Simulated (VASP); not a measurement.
Level of theory: PBE GGA, VASP's PBE PAW potentials (set 64) (plane waves; VASP 6.6.1).

VASP ran on this input.

### POSCAR
```
Rh
1.9432850
  0.0000000000   0.9677371050   1.0000000000
  0.9811437849   0.0000000000   1.0000000000
  0.9811437849   0.9677371050   0.0000000000
Rh
1
direct
  0.0000000000   0.0000000000   0.0000000000
```

**INCAR**
```
EDIFF  =  1E-6   # SCF stop (eV)
PREC  =  Accurate
LREAL  =  F
ALGO  =  Normal
ENCUT  =  400   # plane-wave cut-off (eV)
SIGMA  =  0.1
ISMEAR  =  1   # Methfessel-Paxton
LASPH  =  T   # aspherical one-centre terms
LWAVE  =  F
LCHARG  =  F
GGA  =  PE
NELM  =  100
LMAXMIX  =  4
ISIF  =  2
SYSTEM  =  Rh
```

File KPOINTS:
```
Automatic
0
Gamma
 15 15 15
```

POTCAR, in this order: Rh_pv (PBE.64 set). Program: vasp_std.

Output of the run:

### OUTCAR
```
 ion  position               nearest neighbor table
   1  0.000  0.000  0.000-
  LATTYP: Found a face centered orthorhombic cell.
 ALAT       =     3.7611780000
 B/A-ratio  =     1.0138536384
 C/A-ratio  =     1.0333384913
 Subroutine PRICEL returns:
 Original cell was already a primitive cell.
 Subroutine GETGRP returns: Found  8 space group operations
The static configuration has the point symmetry D_2h.
The dynamic configuration has the point symmetry D_2h.
 Subroutine INISYM returns: Found  8 space group operations
 Subroutine IBZKPT returns following result:
 Found    512 irreducible k-points:

 Following reciprocal coordinates:
            Coordinates               Weight
  0.000000  0.000000  0.000000      1.000000
  0.066667 -0.000000 -0.000000      8.000000
  0.133333 -0.000000  0.000000      8.000000
  0.200000  0.000000 -0.000000      8.000000
  0.266667 -0.000000  0.000000      8.000000
  0.333333  0.000000  0.000000      8.000000
  0.400000 -0.000000 -0.000000      8.000000
  0.466667 -0.000000 -0.000000      8.000000
  0.066667  0.066667  0.000000      2.000000
  0.133333  0.066667 -0.000000      8.000000
  0.200000  0.066667  0.000000      8.000000
  0.266667  0.066667 -0.000000      8.000000
  0.333333  0.066667 -0.000000      8.000000
  0.400000  0.066667  0.000000      8.000000
  0.466667  0.066667 -0.000000      8.000000
 -0.466667  0.066667 -0.000000      8.000000
 -0.400000  0.066667  0.000000      8.000000
 -0.333333  0.066667  0.000000      8.000000
 -0.266667  0.066667  0.000000      8.000000
 -0.200000  0.066667  0.000000      8.000000
 -0.133333  0.066667  0.000000      8.000000
 -0.066667  0.066667  0.000000      4.000000
  0.133333  0.133333  0.000000      2.000000
...
```

File OSZICAR:
```
       N       E                     dE             d eps       ncg     rms          rms(c)
DAV:   1     0.954475502410E+02    0.95448E+02   -0.82008E+03 11469   0.120E+03
DAV:   2    -0.651603260426E+01   -0.10196E+03   -0.97597E+02 11650   0.344E+02
DAV:   3    -0.774688174420E+01   -0.12308E+01   -0.12258E+01 13025   0.432E+01
DAV:   4    -0.775424827171E+01   -0.73665E-02   -0.73658E-02 12265   0.346E+00
DAV:   5    -0.775436166061E+01   -0.11339E-03   -0.11339E-03 12987   0.400E-01    0.980E+00
DAV:   6    -0.727047761024E+01    0.48388E+00   -0.11394E+00 11759   0.159E+01    0.340E+00
DAV:   7    -0.725379987140E+01    0.16678E-01   -0.20192E-02 12722   0.181E+00    0.164E+00
DAV:   8    -0.725015846365E+01    0.36414E-02   -0.31727E-03 11756   0.888E-01    0.170E-01
DAV:   9    -0.725005831833E+01    0.10015E-03   -0.68434E-05 12905   0.130E-01    0.172E-02
DAV:  10    -0.725006223316E+01   -0.39148E-05   -0.30154E-06 12096   0.250E-02    0.212E-03
DAV:  11    -0.725006227397E+01   -0.40805E-07   -0.18973E-07  6478   0.630E-03
   1 F= -.72500623E+01 E0= -.72499883E+01  d E =-.222067E-03
```

**OUTCAR**
```
------------------------ aborting loop because EDIFF is reached ----------------------------------------
  FORCE on cell =-STRESS in cart. coord.  units (eV):
  Direction    XX          YY          ZZ          XY          YZ          ZX
  --------------------------------------------------------------------------------------
  Total        0.1192017      0.3994061     -0.3054511      0.0000000      0.0000000      0.0000000
  in kB       13.7045124     45.9193535    -35.1174329      0.0000000      0.0000000      0.0000000
  external PRESSURE =       8.1688110 kB  Pullay stress =       0.0000000 kB
  volume of cell :       13.94
      direct lattice vectors                 reciprocal lattice vectors
     0.000000000  1.880589000  1.943285000    -0.262241155  0.265874149  0.257296279
     1.906642000  0.000000000  1.943285000     0.262241155 -0.265874149  0.257296279
     1.906642000  1.880589000  0.000000000     0.262241155  0.265874149 -0.257296279
 POSITION                                       TOTAL-FORCE (eV/Angst)
 -----------------------------------------------------------------------------------
      0.00000      0.00000      0.00000         0.000000      0.000000     -0.000000
 -----------------------------------------------------------------------------------
    total drift:                                0.000000     -0.000000     -0.000000
  FREE ENERGIE OF THE ION-ELECTRON SYSTEM (eV)
  ---------------------------------------------------
  free  energy   TOTEN  =        -7.2500622740 eV

  energy  without entropy=       -7.2498402068  energy(sigma->0) =       -7.24998825
```
(Selected blocks of OUTCAR.)

The compound is Rh in the fcc structure. The cell was not relaxed at this level, and the lattice is strained from cubic to face-centred orthorhombic.
